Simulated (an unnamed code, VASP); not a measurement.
Two plane-wave programs on Cd2SeO

The input POSCAR:

```
Cd2SeO
1.0
    3.9884210428      0.0000000000      0.0000000000
    0.0000000000      4.0169413262      0.0000000000
    0.0000000000      0.0000000000      5.3610919832
O Cd Se
1 2 1
Direct
    0.0000000000      0.0000000000     -0.0009419409
    0.0000000000      0.5000000000      0.8133170738
    0.5000000000      0.0000000000      0.1885387105
    0.5000000000      0.5000000000      0.4990861566
```

The input INCAR.step1:

```
SYSTEM = Cd2SeO
PREC = Accurate
ENCUT = 520
ISMEAR = -1
SIGMA = 0.02
LREAL = .FALSE.
LASPH = .TRUE.
NELM = 60
NBANDS = 26
GGA = PE
ALGO = Normal
EDIFF = 1E-4
LWAVE = .TRUE.
LCHARG = .FALSE.
```

Contents of INCAR.step2:

```
SYSTEM = Cd2SeO
PREC = Accurate
ENCUT = 520
EDIFF = 1E-6
ISMEAR = -1
SIGMA = 0.02
LREAL = .FALSE.
LASPH = .TRUE.
NELM = 60
ALGO = Normal
ISIF = 2
LWAVE = .FALSE.
LCHARG = .FALSE.
METAGGA = R2SCAN
LMIXTAU = .TRUE.
NBANDS = 26
ISTART = 1
```

Contents of KPOINTS:

```
Automatic mesh
0
G
  6 6 6
  0 0 0
```

Input for the unnamed code:

```yaml
crystal:
  lattice:
    - [3.9884210428, 0.0, 0.0]
    - [0.0, 4.0169413262, 0.0]
    - [0.0, 0.0, 5.3610919832]
  atoms:
    - { symbol: O, position: [0.0, 0.0, -0.0009419409] }
    - { symbol: Cd, position: [0.0, 0.5, 0.8133170738] }
    - { symbol: Se, position: [0.5, 0.5, 0.4990861566] }
    - { symbol: Cd, position: [0.5, 0.0, 0.1885387105] }
kpoints:
  mp_grid: { grid: [6, 6, 6] }
  band_path:
    path:
      - [0.0, 0.0, 0.0]
      - [0.0, 0.5, 0.0]
      - [0.5, 0.5, 0.0]
      - [0.0, 0.0, 0.5]
      - [0.0, 0.5, 0.5]
      - [0.5, 0.5, 0.5]
      - [0.0, 0.0, 0.05]
    npoints: 1
hamiltonian:
  xc: r2scan
scf:
  occupations: { method: fermi_dirac, width: 0.02 }
  n_extra_bands: 5
output:
  forces: true
  stress: true
  eigenvalues: true
```

Change from the starting cell: uniaxial_x strain -0.7%.

Alike in both runs: task single point; functional r2SCAN; k mesh 6 × 6 × 6; occupations fermi-dirac, width 0.02 eV; no spin polarisation.

```csv
,VASP,unnamed code
version,VASP 6.6.1,unnamed code
potentials or method,"VASP PAW PBE potentials, release 64 (O, Cd, Se)","plane waves, PAW"
plane-wave cutoff (eV),520,500
valence electrons in the cell,36,62
```

VASP gave:

```
pressure (GPa)                                  : 1.2
largest component of the traceless stress (GPa) : 0.31
rms of the force components (eV/Å)              : 0.022
```

Problem. What did the unnamed code give for the same quantities?

Solution. Pressure (GPa): 0.5; largest component of the traceless stress (GPa): 0.25; rms of the force components (eV/Å): 0.003.

The functional is the same, so the differences come from potentials, cutoffs and numerics. The two sets of potentials don't hold the same shells in valence.

Caveats: the PAW data sets were made with another functional, which shifts forces and pressure a little (VASP).

Cost of the runs:

- unnamed code: 6.5 s of wall time on 4 threads (processor not recorded), started by `dft run input.yaml --threads 4 --pin off --max-ram 3686MiB --backend cpu --events-out ev --progress --plain --runs-dir out`.

Each run was timed once on a shared host, so it is rough. A run may also have computed things that aren't shown. The unnamed code was a development build.
